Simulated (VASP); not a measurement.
# AgF (Pm-3m) in VASP: relaxation of cell and atoms with PBE

Aim: the relaxation of cell and atoms of AgF with PBE.

All numbers are computed with VASP 6.6.1; they aren't measurements. Logs are shortened: lines on timing, memory, paths and dates and some standing lists are left out, and cuts for length are marked.

### Step 1. The cell of the first run

It takes space group Pm-3m (No. 221, cubic). Conventional cell: a = 3.033 Å, b = 3.033 Å, c = 3.033 Å, α = 90.00°, β = 90.00°, γ = 90.00°. Ag (site symmetry m-3m) has 8 F at 2.63 Å and 6 Ag at 3.03 Å within 3.5 Å. F (site symmetry m-3m) has 8 Ag at 2.63 Å and 6 F at 3.03 Å within 3.5 Å.

The cell was built from a structure type or drawn by symmetry, and may not be a known phase.

### Step 2. Relaxation of cell and atoms, PBE

The input, INCAR:

```
PREC = Accurate
ENCUT = 600
EDIFF = 1E-7
ISMEAR = 0
SIGMA = 0.1
LREAL = F
LASPH = T
NELM = 100
ALGO = Normal
ISIF = 3
LWAVE = F
LCHARG = F
GGA = PE
IBRION = 2
NSW = 100
EDIFFG = -0.01
```

The input, KPOINTS:

```
Automatic mesh
0
Gamma
  18 18 18
```

The input, POSCAR:

```
AgF
1.0
    3.0330456701      0.0000000000      0.0000000000
    0.0000000000      3.0330456701      0.0000000000
    0.0000000000      0.0000000000      3.0330456701
Ag F
1 1
Direct
    0.0000000000      0.0000000000      0.0000000000
    0.5000000000      0.5000000000      0.5000000000
```

Potentials or basis: VASP PAW PBE potentials, release 64 (Ag, F).

Command:

```console
$ cat potpaw_PBE.64/Ag/POTCAR potpaw_PBE.64/F/POTCAR > POTCAR
$ mpirun -np 1 vasp_std > vasp.out
```

OUTCAR:

```text
PREC = Accurate
   ENCUT = 600
   EDIFF = 1E-7
   ISMEAR = 0
   LREAL = F
   LASPH = T
   NELM = 100
   ISIF = 3
   GGA = PE
   IBRION = 2
   NSW = 100
   EDIFFG = -0.01

 ion  position               nearest neighbor table
   1  0.000  0.000  0.000-   2 2.63   2 2.63   2 2.63   2 2.63   2 2.63   2 2.63   2 2.63   2 2.63

   2  0.500  0.500  0.500-   1 2.63   1 2.63   1 2.63   1 2.63   1 2.63   1 2.63   1 2.63   1 2.63

  LATTYP: Found a simple cubic cell.
 ALAT       =     3.0330456701

  Lattice vectors:

 A1 = (   3.0330456701,   0.0000000000,   0.0000000000)
 A2 = (   0.0000000000,   3.0330456701,   0.0000000000)
 A3 = (   0.0000000000,   0.0000000000,   3.0330456701)

Analysis of symmetry for initial positions (statically):
=====================================================================
 Subroutine PRICEL returns:
 Original cell was already a primitive cell.

 Routine SETGRP: Setting up the symmetry group for a
 simple cubic supercell.

 Subroutine GETGRP returns: Found 48 space group operations
 (whereof 48 operations were pure point group operations)
 out of a pool of 48 trial point group operations.

The static configuration has the point symmetry O_h .

Analysis of symmetry for dynamics (positions and initial velocities):
=====================================================================
 Subroutine PRICEL returns:
 Original cell was already a primitive cell.

 Routine SETGRP: Setting up the symmetry group for a
 simple cubic supercell.

 Subroutine GETGRP returns: Found 48 space group operations
 (whereof 48 operations were pure point group operations)
 out of a pool of 48 trial point group operations.

The dynamic configuration has the point symmetry O_h .

 Subroutine INISYM returns: Found 48 space group operations
 (whereof 48 operations are pure point group operations),
 and found     1 'primitive' translations

----------------------------------------------------------------------------------------

                                     Primitive cell

  volume of cell :      27.9021

  direct lattice vectors                    reciprocal lattice vectors
     3.033045670  0.000000000  0.000000000     0.329701597  0.000000000  0.000000000
     0.000000000  3.033045670  0.000000000     0.000000000  0.329701597  0.000000000
     0.000000000  0.000000000  3.033045670     0.000000000  0.000000000  0.329701597

  length of vectors
     3.033045670  3.033045670  3.033045670     0.329701597  0.329701597  0.329701597

  position of ions in fractional coordinates (direct lattice)
     0.000000000  0.000000000  0.000000000
     0.500000000  0.500000000  0.500000000

  ion indices of the primitive-cell ions
   primitive index   ion index
                 1           1
                 2           2

----------------------------------------------------------------------------------------

 KPOINTS: Automatic mesh

Automatic generation of k-mesh.
 Grid dimensions read from file:
 generate k-points for:   18   18   18

 Generating k-lattice:

  Cartesian coordinates                     Fractional coordinates (reciprocal lattice)
     0.018316755  0.000000000  0.000000000     0.055555556  0.000000000  0.000000000
     0.000000000  0.018316755  0.000000000     0.000000000  0.055555556  0.000000000
     0.000000000  0.000000000  0.018316755     0.000000000  0.000000000  0.055555556

  Length of vectors
     0.018316755  0.018316755  0.018316755

  Shift w.r.t. Gamma in fractional coordinates (k-lattice)
     0.000000000  0.000000000  0.000000000

 Subroutine IBZKPT returns following result:
[... 60 lines left out ...]
   NELECT =      18.0000    total number of electrons
   NUPDOWN=      -1.0000    fix difference up-down
   EMIN   =  10.00;   EMAX   =-10.00  energy-range for DOS
   EFERMI =   0.00;   METHOD = LEGACY
   ISMEAR =     0;   SIGMA  =   0.10  broadening in eV -4-tet -1-fermi 0-gaus
   EFERMI_NEDOS =   21; number of points for ismear=-14 and -15
   IALGO  =     38    algorithm
   IMIX   =      4    mixing-type and parameters
     AMIX     =   0.40;   BMIX     =  1.00
     AMIX_MAG =   1.60;   BMIX_MAG =  1.00
  volume/ion in A,a.u.               =      13.95        94.15
  Fermi-wavevector in a.u.,A,eV,Ry     =   1.414556  2.673123 27.224820  2.000968
  Thomas-Fermi vector in A             =   2.536086
   LORBIT       =      0    0 simple, 1 ext, 2 COOP (PROOUT), +10 PAW based schemes
   GGA     = PE    functional components
   LHFCALC =     F    Hartree Fock is set to
   AEXX    =    0.0000 exact exchange contribution
   IVDW    =     0    specifies the selected vdW correction
   LEPSILON=     F    determine dielectric tensor
   LRPA    =     F    only Hartree local field effects (RPA)
 conjugate gradient relaxation of ions
 non-spin polarized calculation
 Gauss-broadening in eV      SIGMA  =   0.10
  energy-cutoff  :      600.00
  volume of cell :       27.90
 maximum number of plane-waves:       952
   NGX = 13   NGY = 13   NGZ = 13

--------------------------------------- Ionic step        1  -------------------------------------------

 number of electron      18.0000008 magnetization

 Free energy of the ion-electron system (eV)
  ---------------------------------------------------
  ext. energy  EPLUGINS =         0.00000000
  ---------------------------------------------------
  free energy    TOTEN  =        -6.37224272 eV

  energy without entropy =       -6.37098111  energy(sigma->0) =       -6.37161191

------------------------ aborting loop because EDIFF is reached ----------------------------------------

  FORCE on cell =-STRESS in cart. coord.  units (eV):
  Direction    XX          YY          ZZ          XY          YZ          ZX
  --------------------------------------------------------------------------------------
  -------------------------------------------------------------------------------------
  Total       -0.0449638     -0.0449638     -0.0449638     -0.0000000      0.0000000     -0.0000000
  in kB       -2.5818832     -2.5818832     -2.5818832     -0.0000000      0.0000000     -0.0000000
  external PRESSURE =      -2.5818832 kB  Pullay stress =       0.0000000 kB

 VOLUME and BASIS-vectors are now :
 -----------------------------------------------------------------------------
  energy-cutoff  :      600.00
  volume of cell :       27.90
      direct lattice vectors                 reciprocal lattice vectors
     3.033045670  0.000000000  0.000000000     0.329701597  0.000000000  0.000000000
     0.000000000  3.033045670  0.000000000     0.000000000  0.329701597  0.000000000
     0.000000000  0.000000000  3.033045670     0.000000000  0.000000000  0.329701597

 POSITION                                       TOTAL-FORCE (eV/Angst)
 -----------------------------------------------------------------------------------
      0.00000      0.00000      0.00000         0.000000      0.000000      0.000000
      1.51652      1.51652      1.51652         0.000000      0.000000      0.000000
 -----------------------------------------------------------------------------------
    total drift:                                0.000000      0.000000     -0.000000

  FREE ENERGIE OF THE ION-ELECTRON SYSTEM (eV)
  ---------------------------------------------------
  free  energy   TOTEN  =        -6.3722427194 eV

  energy  without entropy=       -6.3709811054  energy(sigma->0) =       -6.37161191

--------------------------------------- Ionic step        2  -------------------------------------------

 number of electron      18.0000008 magnetization

 Free energy of the ion-electron system (eV)
  ---------------------------------------------------
  ext. energy  EPLUGINS =         0.00000000
  ---------------------------------------------------
  free energy    TOTEN  =        -6.37229942 eV

  energy without entropy =       -6.37103082  energy(sigma->0) =       -6.37166512

 E-fermi :   3.3701     XC(G=0): -11.1605

 val. band max:        3.3566194282   @ k =   0.0556   0.0556   0.0556
 cond. band min:       3.4227139355   @ k =   0.1111   0.0000   0.0000
 fundamental gap:      0.0660945072
 Fermi energy:         3.3700521223

 k-point     1 :       0.0000    0.0000    0.0000
  band No.  band energies     occupation
      1     -18.0924      2.00000
      2       0.7150      2.00000
      3       0.7150      2.00000
      4       0.9673      2.00000
      5       0.9673      2.00000
      6       0.9673      2.00000
      7       2.5509      2.00000
      8       2.5509      2.00000
      9       2.5509      2.00000
     10       2.8419      2.00000
     11      19.8126      0.00000
     12      19.8126      0.00000
     13      19.8126      0.00000
[... 354 lines left out ...]
  band No.  band energies     occupation
      1     -17.9318      2.00000
      2      -1.1619      2.00000
      3       0.3021      2.00000
      4       0.4921      2.00000
      5       0.9906      2.00000
      6       2.2302      2.00000
      7       2.5034      2.00000
      8       2.7091      2.00000
      9       2.9749      2.00000
     10       6.3049      0.00000
     11      12.4017      0.00000
     12      18.2421      0.00000
     13      20.2340      0.00000

 [... further k-points ...]

------------------------ aborting loop because EDIFF is reached ----------------------------------------

  FORCE on cell =-STRESS in cart. coord.  units (eV):
  Direction    XX          YY          ZZ          XY          YZ          ZX
  --------------------------------------------------------------------------------------
  -------------------------------------------------------------------------------------
  Total        0.0029991      0.0029991      0.0029991      0.0000000      0.0000000      0.0000000
  in kB        0.1727764      0.1727764      0.1727764      0.0000000      0.0000000      0.0000000
  external PRESSURE =       0.1727764 kB  Pullay stress =       0.0000000 kB

 VOLUME and BASIS-vectors are now :
 -----------------------------------------------------------------------------
  energy-cutoff  :      600.00
  volume of cell :       27.81
      direct lattice vectors                 reciprocal lattice vectors
     3.029756071  0.000000000 -0.000000000     0.330059575  0.000000000 -0.000000000
    -0.000000000  3.029756071 -0.000000000    -0.000000000  0.330059575  0.000000000
     0.000000000  0.000000000  3.029756071     0.000000000  0.000000000  0.330059575

 POSITION                                       TOTAL-FORCE (eV/Angst)
 -----------------------------------------------------------------------------------
      0.00000      0.00000      0.00000        -0.000000      0.000000      0.000000
      1.51488      1.51488      1.51488         0.000000      0.000000      0.000000
 -----------------------------------------------------------------------------------
    total drift:                                0.000000      0.000000     -0.000000

  FREE ENERGIE OF THE ION-ELECTRON SYSTEM (eV)
  ---------------------------------------------------
  free  energy   TOTEN  =        -6.3722994156 eV

  energy  without entropy=       -6.3710308166  energy(sigma->0) =       -6.37166512

 reached required accuracy - stopping structural energy minimisation
```

Run time: 54 s. Hardware: 1 thread of Intel Xeon Platinum 8259CL at 2.50GHz (Skylake/Cascade Lake), shared host; peak memory 0.22 GiB.

What came out:

```
Free energy                           : -6.3723 eV
Relaxed volume                        : 13.91 Å³/atom
Relaxed cell                          : a = 3.030 Å, b = 3.030 Å, c = 3.030 Å, α = 90.00°, β = 90.00°, γ = 90.00°
Space group after relaxing (to 0.1 Å) : Pm-3m (No. 221)
Energy gained by relaxing             : 0.0 meV/atom
Ionic steps                           : 2
Pressure after relaxing               : 0.0 GPa
Band gap on the k mesh                : zero (bands 9 and 10 overlap by 0.48 eV)
```

Final structure:
```xyz
2
Lattice="3.0298 0.0000 0.0000 0.0000 3.0298 0.0000 0.0000 0.0000 3.0298" Properties=species:S:1:pos:R:3 pbc="T T T"
Ag    0.0000    0.0000    0.0000
F     1.5149    1.5149    1.5149
```

Levels at points of the mesh, in eV from the Fermi level:
```
           k point  band 7  band 8  band 9  band 10  band 11  band 12
(0.00, 0.00, 0.00)   -0.82   -0.82   -0.82    -0.53    16.44    16.44
(0.50, 0.00, 0.00)   -0.72   -0.26   -0.26     5.22     5.46    16.02
(0.50, 0.50, 0.00)   -1.31   -1.31   -0.35     6.45     8.91     8.91
(0.50, 0.50, 0.50)   -0.05   -0.05   -0.05     8.29     8.29     8.29
```
